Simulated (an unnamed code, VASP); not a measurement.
# Ca (Ca strained to the junction's net): VASP beside the unnamed code

Aim: how closely do two programs agree when they are given the same cell, functional and k mesh? The structure shown is the end of the unnamed-code relaxation below.

Program: the unnamed code. Level of theory: plane waves, with VASP 6.6.1 beside it; PBE with D3(BJ). Results are calculated unless marked as measured.

## 1. Starting point

Symmetry: Fm-3m, No. 225, cubic system. Conventional cell: a = 5.419 Å, b = 5.419 Å, c = 5.419 Å, α = 90.00°, β = 90.00°, γ = 90.00°. Ca has 12 Ca at 3.83 Å nearest. That group holds within 0.01 Å; judged at 0.001 Å it is R-3m (No. 166).

## 2. The unnamed code: relaxation, PBE with D3(BJ)

The unnamed code runs on its default PAW (the set named soft_2) files.

This run makes the geometry at which the two programs are then compared.

input.yaml reads:

```yaml
crystal:
  lattice:
    - [3.83, 0.0, 0.0]
    - [-1.915, 3.3168772965, 0.0]
    - [0.0, 0.0, 9.6864827778]
  atoms:
    - { symbol: Ca, position: [0.0, 0.0, 0.0] }
    - { symbol: Ca, position: [0.3333333333, 0.6666666667, 0.3333333333] }
    - { symbol: Ca, position: [0.6666666667, 0.3333333333, 0.6666666667] }
kpoints:
  mp_grid: { grid: [12, 12, 3] }
scf:
  occupations: { method: fermi_dirac, width: 0.1 }
  max_iter: 150
hamiltonian:
  xc: pbe
  dispersion: d3bj
relax:
  f_tol: 0.01
  max_steps: 40
  cell: { fix: [a, b, angles] }
```

Run with:

```sh
dft run input.yaml --threads 4 --pin off --max-ram 16384MiB --backend cpu --events-out ev --progress --plain --runs-dir out
```

Numbers of over 12 decimals in the logs are rounded to 6 here.

The program printed:

```text
Engine: dft, aarch64-unknown-linux-gnu
Pseudopotentials: kind: paw
Pseudopotential: Ca, paw, valence charge 10, recommended cutoff 420 eV (normal), Ca.paw
Functional definition: PBE
  parameter kappa = 0.804
  parameter beta = 0.066725
  exchange = pbe_x(kappa = kappa, mu = beta*pi^2/3)
  correlation = pbe_c(beta = beta)
Crystal: 3 atoms, lattice volume = 123.054 Å³
Basis set: ecut = 420 eV, 2397 PW (Γ), exchange–correlation on 54×54×144 points (8 copies of the dense FFT grid, shifted against one another)
Bands: 19, of which v1, the nominal top of the filled ones, is band 15 counted from 1 (14 counted from 0)
Symmetry: 36 space group operations
Space group: R-3m (ITA 166), of the structure as read, at distance tolerance 5.0e-5 Å
k-points: 50 of 432
Non-local potential: Ca, projectors of the file, l = 0: 3, l = 1: 2, l = 2: 2
PAW form: soft (Blöchl's): semilocal exchange-correlation on the pseudo side does not see the compensation charge
PAW one-centre angular grid: Ca, 110 points (default); XC on 64 Gauss nodes
Initial density: superposition of atomic densities (neutral atoms: chi_scale 0, normalization atom), corrected by the library's trained network
Initial wavefunctions: pseudopotential atomic-orbital guess
Functional: x = pbe(κ = 0.804, μ = 0.219515), c = pbe(β = 0.066725)
SCF iter   1: F=—  HF=-5451.335552 eV  |F-HF|=—  |Δ(HF+E_count)|=         —  Δρ=7.71e-4  dr2=7.19e-4  ethr=1.77e-3  ⟨swp⟩=8.4  Hψ=11305  notcnv=0
automatic band count: the SCF goes on with 23 bands, as 19 were too few: the levels above may hold too much charge
preconditioner: auto → Kerker (q_TF=auto, 2.156 Å⁻¹)  [metal: Δε(μ)=0.042 eV  Ē_g=2.898 eV  σ=0.100 eV  W_gap=0.10  n_scr=24 (ndim 8)  ℏωp=8.2 eV  f_vac=0.000  D(μ)=3.76/eV (n_scr^D=36)]
SCF iter   2: F=—  HF=-5451.336806 eV  |F-HF|=—  |Δ(HF+E_count)|=   1.25e-3  Δρ=4.23e-4  dr2=1.96e-4  ethr=2.40e-6  ⟨swp⟩=2.8  Hψ=2353  notcnv=0
SCF iter   3: F=—  HF=-5451.337033 eV  |F-HF|=—  |Δ(HF+E_count)|=   2.28e-4  Δρ=1.12e-4  dr2=2.92e-5  ethr=6.54e-7  ⟨swp⟩=2.0  Hψ=1312  notcnv=0
SCF iter   4: F=—  HF=-5451.337026 eV  |F-HF|=—  |Δ(HF+E_count)|=   7.26e-6  Δρ=4.84e-5  dr2=4.90e-6  ethr=9.73e-8  ⟨swp⟩=1.9  Hψ=1262  notcnv=0
SCF iter   5: F=—  HF=-5451.337026 eV  |F-HF|=—  |Δ(HF+E_count)|=   2.20e-7  Δρ=9.31e-6  dr2=1.85e-7  ethr=1.63e-8  ⟨swp⟩=2.0  Hψ=1311  notcnv=0
SCF iter   6: F=-5451.337026 eV  HF=-5451.337026 eV  |F-HF|=5.93e-9  |Δ(HF+E_count)|=   9.39e-9  Δρ=3.47e-6  dr2=2.92e-8  ethr=3.33e-10  ⟨swp⟩=4.0  Hψ=3054  notcnv=0
SCF 1 converged in 6 iterations: F = -5451.337026 eV  dr2 = 2.92e-8
  greatest PAW one-centre occupation: 0.996 electrons in one spin orbital (limit 2), on the Ca atom at site 2 (counted from 0), in its partial waves of l = 0
relax step   1: F+E_penalty+E_count = -5451.33702635 eV  Δ(F+E_penalty+E_count) = +0.000e0 eV  max|allowed force component| = 5.837e-26 eV/Å  Δτ_max = 0.0000 Å  P = -0.374 GPa  Ω = 123.054 Å³  fix = [a, b, alpha, beta, gamma]  reactions: a +0.043, b +0.043 GPa  (6 SCF iters, dr2 threshold 1.00e-7 eV, accepted)
[...]
relax step   2: F+E_penalty+E_count = -5451.34739637 eV  Δ(F+E_penalty+E_count) = -1.037e-2 eV  max|allowed force component| = 1.711e-26 eV/Å  Δτ_max = 0.0000 Å  P = -0.128 GPa  Ω = 121.289 Å³  energy of the carried Pulay correction = +7.044e-5 eV  fix = [a, b, alpha, beta, gamma]  reactions: a +0.135, b +0.135 GPa  (4 SCF iters, dr2 threshold 3.00e-7 eV, accepted)
[...]
relax step   3: F+E_penalty+E_count = -5451.35141750 eV  Δ(F+E_penalty+E_count) = -4.021e-3 eV  max|allowed force component| = 1.685e-26 eV/Å  Δτ_max = 0.0000 Å  P = +0.192 GPa  Ω = 119.193 Å³  energy of the carried Pulay correction = +1.554e-4 eV  fix = [a, b, alpha, beta, gamma]  reactions: a +0.255, b +0.255 GPa  (4 SCF iters, dr2 threshold 3.00e-7 eV, accepted)
[...]
relax step   4: F+E_penalty+E_count = -5451.35144827 eV  Δ(F+E_penalty+E_count) = -3.077e-5 eV  max|allowed force component| = 2.673e-27 eV/Å  Δτ_max = 0.0000 Å  P = +0.163 GPa  Ω = 119.371 Å³  energy of the carried Pulay correction = +1.481e-4 eV  fix = [a, b, alpha, beta, gamma]  reactions: a +0.244, b +0.244 GPa  (4 SCF iters, dr2 threshold 1.10e-8 eV, accepted)
[...]
relax step   5: F+E_penalty+E_count = -5451.35130598 eV  Δ(F+E_penalty+E_count) = +1.423e-4 eV  max|allowed force component| = 1.862e-27 eV/Å  Δτ_max = 0.0000 Å  P = +0.163 GPa  Ω = 119.371 Å³  fix = [a, b, alpha, beta, gamma]  reactions: a +0.244, b +0.244 GPa  stress off target by 1.25e-3 GPa on what of the cell is left free  SCF on the basis re-selected at this cell (its energy is not comparable with the rows above)  (5 SCF iters)
basis re-selected at this cell: Δ(F+E_penalty+E_count) = +1.423e-4 eV, ΔP = -0.000 GPa vs the last step (what re-selecting the basis moved, of the pressure what is left beyond the Pulay correction that the steps carried, after the strain that the cell walked since its last selection, with what the two solves' SCF thresholds leave and, on support functions, any second-order correction that the steps lacked; it is no measure of the basis error at this ecutwfc). The dense FFT grid was sized anew with the basis: this SCF ran on 27×27×64 points, the steps before it on 27×27×72, so part of this shift can come from that change (see relax.cell in the input reference). [rest of the remark cut]
SCF converged after 5 iterations
Free energy (F): -5451.351306 eV
Harris-Foulkes:  -5451.351306 eV  (|F-HF|=1.82e-12)
Internal energy: -5451.235700 eV  (E = F + TS)
E sigma→0 (E₀):  -5451.293503 eV
Entropy (-TS):   -0.115606 eV (-38.535 meV/atom)
Fermi energy:    5.371771 eV
--- Per-component energies (eV) ---
  E_band       = -509.875138
  E_kinetic    = 828.493438
  E_local      = -2492.318879  (includes V_loc(G=0)·N_el)
  E_nonlocal   = 191.252660
  E_hartree    = 832.685795
  E_xc         = -408.427984
  E_vxc        = -509.153427  (∫ρ·V_xc dr)
  E_paw        = -2574.835505  (= ΣΔE_a)
  E_vpaw       = -193.520497  (= ΣTr[D̂ρ^β])
  E_aug_tail   = -0.000018  (compensation charges beyond the density's cutoff)
  E_ewald      = -1827.355344
  E_disp       = -0.729862  (pairwise vdW)
  E_smearing   = -0.115606  (= −TS)
  E_closure    = -0.000000  (closes the sum)
  Σ components = -5451.351306   (vs F -5451.351306, Δ=0.00e0)
--- Forces (eV/Å), atoms counted from 1 ---
  atom   1  Ca     0.00000000     0.00000000     0.00000000
  atom   2  Ca     0.00000000     0.00000000     0.00000000
  atom   3  Ca    -0.00000000    -0.00000000    -0.00000000
  max |Σ_I F_I| component: 2.79e-27 eV/Å
--- Stress (GPa, compression-positive) ---
        0.243674      -0.000000      -0.000000
       -0.000000       0.243674      -0.000000
        0.000000      -0.000000       0.001252
  P = ⅓ Tr σ = 0.1629 GPa (1.629 kbar)
--- Relaxed structure (4 steps of the walk, 4 accepted, 1 SCFs on fresh bases) ---
  F+E_penalty+E_count = -5451.35130598 eV   max|allowed force component| = 1.862e-27 eV/Å   (the final SCF, on the basis selected at the relaxed cell)
  cell:  # Å, volume = 119.3713 Å³
    - [3.830000, 0, 0]
    - [-1.915000, 3.316877, 0]
    - [0, 0, 9.396619]
  atoms:
    - { symbol: Ca, position: [0, 0, 0] }
    - { symbol: Ca, position: [0.333333, 0.666667, 0.333333] }
    - { symbol: Ca, position: [0.666667, 0.333333, 0.666667] }
```

It took 5.4 s on 4 threads of Arm Neoverse V2, shared host; peak memory 0.45 GiB.

## 3. VASP: single point, PBE with D3(BJ)

The same cell, functional, mesh and smearing now go to VASP, with its own data sets.

Lines of VASP's logs that name or quote its potential files are left out.

INCAR reads:

```
PREC     = Accurate       # precision mode
ENCUT    = 520            # plane-wave cutoff, eV
EDIFF    = 1E-6           # SCF threshold, eV
ISMEAR   = -1             # smearing method
SIGMA    = 0.1            # smearing width, eV
LREAL    = False          # projectors in reciprocal space
LASPH    = True           # aspherical terms in the spheres
NELM     = 60             # most SCF steps
ALGO     = Normal         # electronic algorithm
ISIF     = 2              # what is computed and relaxed
LWAVE    = False          # write WAVECAR
LCHARG   = False          # write CHGCAR
GGA      = PE             # functional
IVDW     = 12             # dispersion correction
NBANDS   = 22             # bands
```

POSCAR reads:

```
Ca
1.0
    3.8300000000      0.0000000000      0.0000000000
   -1.9150000000      3.3168772965      0.0000000000
    0.0000000000      0.0000000000      9.3966186001
Ca
3
Direct
    0.0000000000      0.0000000000      0.0000000000
    0.3333333333      0.6666666667      0.3333333333
    0.6666666667      0.3333333333      0.6666666667
```

KPOINTS reads:

```
Automatic mesh
0
Gamma
  12 12 3
```

PAW data sets: Ca_sv (PBE family, release 64).

Run with:

```sh
mpirun -np 1 vasp_std > vasp.out
```

The program printed:

```text
[banner, memory and clock lines left out]
POSCAR found type information on POSCAR Ca
 POSCAR found :  1 types and       3 ions
 LDA part: xc-table for (Slater+PW92), standard interpolation
 POSCAR, INCAR and KPOINTS ok, starting setup
 FFT: planning ... GRIDC
 FFT: planning ... GRID_SOFT
 FFT: planning ... GRID
 WAVECAR not read
 entering main loop
N       E                     dE             d eps       ncg     rms          rms(c)
DAV:   1     0.280338668906E+03    0.28034E+03   -0.14622E+04  2200   0.125E+03
DAV:   2     0.931493892940E+01   -0.27102E+03   -0.26682E+03  2356   0.368E+02
DAV:   3    -0.471547964678E+01   -0.14030E+02   -0.13578E+02  4168   0.633E+01
DAV:   4    -0.582529579353E+01   -0.11098E+01   -0.11020E+01  3286   0.155E+01
DAV:   5    -0.586982885578E+01   -0.44533E-01   -0.44519E-01  3280   0.329E+00    0.385E+00
DAV:   6    -0.583908829920E+01    0.30741E-01   -0.65859E-02  3130   0.198E+00    0.225E+00
DAV:   7    -0.582897669065E+01    0.10112E-01   -0.45738E-02  2686   0.212E+00    0.192E-01
DAV:   8    -0.582794999781E+01    0.10267E-02   -0.51241E-03  3004   0.573E-01    0.120E-01
DAV:   9    -0.582804346080E+01   -0.93463E-04   -0.65084E-04  3904   0.980E-02    0.102E-01
DAV:  10    -0.582806024288E+01   -0.16782E-04   -0.13953E-05  2940   0.351E-02    0.673E-02
DAV:  11    -0.582810628268E+01   -0.46040E-04   -0.81536E-05  2680   0.980E-02    0.436E-02
DAV:  12    -0.582810008844E+01    0.61942E-05   -0.37145E-06  2764   0.189E-02    0.265E-02
DAV:  13    -0.582809494782E+01    0.51406E-05   -0.26745E-06  2192   0.170E-02    0.840E-03
DAV:  14    -0.582809372468E+01    0.12231E-05   -0.64894E-07  1778   0.780E-03    0.249E-03
DAV:  15    -0.582809347423E+01    0.25045E-06   -0.30243E-07  1766   0.386E-03
   1 F= -.65577049E+01 E0= -.64999702E+01  d E =-.115469E+00
```

OUTCAR, selected parts (step 3):

```text
 ion  position               nearest neighbor table
   1  0.000  0.000  0.000-
   2  0.333  0.667  0.333-
   3  0.667  0.333  0.667-

   3 primitive cells build up your supercell.

   3 primitive cells build up your supercell.

----------------------------------------------------------------------------------------

  volume of cell :      39.7904

  direct lattice vectors                    reciprocal lattice vectors
     1.915000000 -1.105625765  3.132206200     0.261096606 -0.150744196  0.106421261
    -0.000000000  2.211251531  3.132206200     0.000000000  0.301488391  0.106421261
    -1.915000000 -1.105625766  3.132206201    -0.261096606 -0.150744196  0.106421261

 Following reciprocal coordinates:
            Coordinates               Weight
  0.000000  0.000000  0.000000      1.000000
  0.083333  0.000000  0.000000      6.000000
  0.166667 -0.000000  0.000000      6.000000
  0.250000  0.000000  0.000000      6.000000
  0.333333 -0.000000  0.000000      6.000000
  0.416667  0.000000  0.000000      6.000000
  0.500000  0.000000  0.000000      3.000000
  0.083333  0.083333  0.000000      6.000000
[...]
15       1.9344      1.87607
     16       2.2457      0.80488
     17       2.7604      0.00780
     18       2.9786      0.00088
     19       3.2578      0.00005
     20       3.6027      0.00000
     21       3.8389      0.00000
     22       4.9654      0.00000

 k-point    16 :       0.4167    0.1667    0.0000
  band No.  band energies     occupation
      1     -39.6545      2.00000
      2     -39.6545      2.00000
      3     -39.6513      2.00000
      4     -20.7323      2.00000
      5     -20.7269      2.00000
      6     -20.7269      2.00000
      7     -20.6645      2.00000
      8     -20.6552      2.00000
      9     -20.6552      2.00000
     10     -20.6409      2.00000
     11     -20.6189      2.00000
     12     -20.6189      2.00000
     13       1.5221      1.99786
     14       1.5221      1.99786
     15       1.9449      1.86340
     16       2.5020      0.09871
     17       2.5020      0.09871
     18       2.7277      0.01081
     19       3.1721      0.00013
     20       3.6858      0.00000
     21       3.6858      0.00000
     22       4.9686      0.00000

 k-point    17 :       0.2500    0.2500    0.0000
  band No.  band energies     occupation
      1     -39.6571      2.00000
      2     -39.6526      2.00000
      3     -39.6526      2.00000
      4     -20.7211      2.00000
      5     -20.7211      2.00000
      6     -20.7067      2.00000
      7     -20.6681      2.00000
      8     -20.6681      2.00000
      9     -20.6556      2.00000
     10     -20.6333      2.00000
     11     -20.6333      2.00000
     12     -20.6081      2.00000
     13       0.6794      2.00000
     14       1.8562      1.94138
     15       1.8562      1.94138
     16       2.5899      0.04220
     17       2.5899      0.04220
     18       3.1964      0.00010
     19       3.3697      0.00002
     20       3.3697      0.00002
     21       3.6606      0.00000
     22       5.0588      0.00000

 k-point    18 :       0.3333    0.2500    0.0000
  band No.  band energies     occupation
      1     -39.6544      2.00000
      2     -39.6529      2.00000
      3     -39.6518      2.00000
      4     -20.7182      2.00000
      5     -20.7169      2.00000
      6     -20.7122      2.00000
      7     -20.6803      2.00000
      8     -20.6768      2.00000
      9     -20.6729      2.00000
     10     -20.6341      2.00000
     11     -20.6262      2.00000
     12     -20.6170      2.00000
     13       1.4125      1.99929
     14       2.0715      1.58713
     15       2.1632      1.21157
     16       2.4041      0.24275
     17       2.5762      0.04822
     18       2.9161      0.00165
     19       3.1506      0.00016
     20       3.3457      0.00002
     21       3.3505      0.00002
     22       5.1131      0.00000

 [... further k-points ...]

------------------------ aborting loop because EDIFF is reached ----------------------------------------

 Edisp (eV)   -0.72961

 E8    (eV) :    -0.3675

  FORCE on cell =-STRESS in cart. coord.  units (eV):
  Direction    XX          YY          ZZ          XY          YZ          ZX
  --------------------------------------------------------------------------------------
  augment    72.09404    72.09404    72.07964    -0.00000    -0.00000     0.00000
  -------------------------------------------------------------------------------------
  Total       0.19248     0.19248     0.01193     0.00000     0.00000    -0.00000
  in kB       2.58349     2.58349     0.16011     0.00000     0.00000    -0.00000
  external pressure =        1.78 kB  Pullay stress =        0.00 kB

 VOLUME and BASIS-vectors are now :
 -----------------------------------------------------------------------------
  energy-cutoff  :      520.00
  volume of cell :      119.37
      direct lattice vectors                 reciprocal lattice vectors
     3.830000000  0.000000000  0.000000000     0.261096606  0.150744196  0.000000000
    -1.915000000  3.316877296  0.000000000     0.000000000  0.301488391  0.000000000
     0.000000000  0.000000000  9.396618600     0.000000000  0.000000000  0.106421261

 POSITION                                       TOTAL-FORCE (eV/Angst)
 -----------------------------------------------------------------------------------
      0.00000      0.00000      0.00000        -0.000000      0.000000      0.000000
     -0.00000      2.21125      3.13221         0.000000      0.000000      0.000000
      1.91500      1.10563      6.26441        -0.000000     -0.000000     -0.000000
 -----------------------------------------------------------------------------------
    total drift:                               -0.000000      0.000000      0.000000

  FREE ENERGIE OF THE ION-ELECTRON SYSTEM (eV)
  ---------------------------------------------------
  free  energy   TOTEN  =        -6.5577049069 eV

  energy  without entropy=       -6.4422354715  energy(sigma->0) =       -6.49997019

[... 6 further parts left out ...]
```

The run ends at a pressure of 0.18 GPa.

## 4. Differences

Known differences besides the potentials themselves: the cutoff is 420 eV in the unnamed code and 520 eV in VASP; the unnamed code's pressure holds a Pulay correction, VASP's none. Total energies have different zeros and are not compared.

Both answers:

```csv
quantity,unnamed code,VASP,difference
pressure (GPa),0.16,0.18,-0.01
```

## 5. What came out

```json
{"difference in pressure (single point, PBE with D3(BJ))": "-0.015 GPa"}
```

The difference in pressure is -0.015 GPa (single point, PBE with D3(BJ)), within the 1 GPa picked in this series as the mark of a large difference. 1 further pair of this series is not shown here. How closely two codes agree says nothing of how well the functional describes the real material.

[Lines on the potential files, build, host, timing and source positions are cut from VASP's logs without a mark.]

[Logs are printed without paths, hosts, clocks, repeated set-up lines and the standing remarks that a program may print on its own settings, such as how far it seeks lower states.]

[Hosts, paths, dates, database ids (printed as entryN), source tags and the programs' standing remarks are cut or masked in the printed files.]

[VASP runs that did not converge can be left out without a line of their own.]
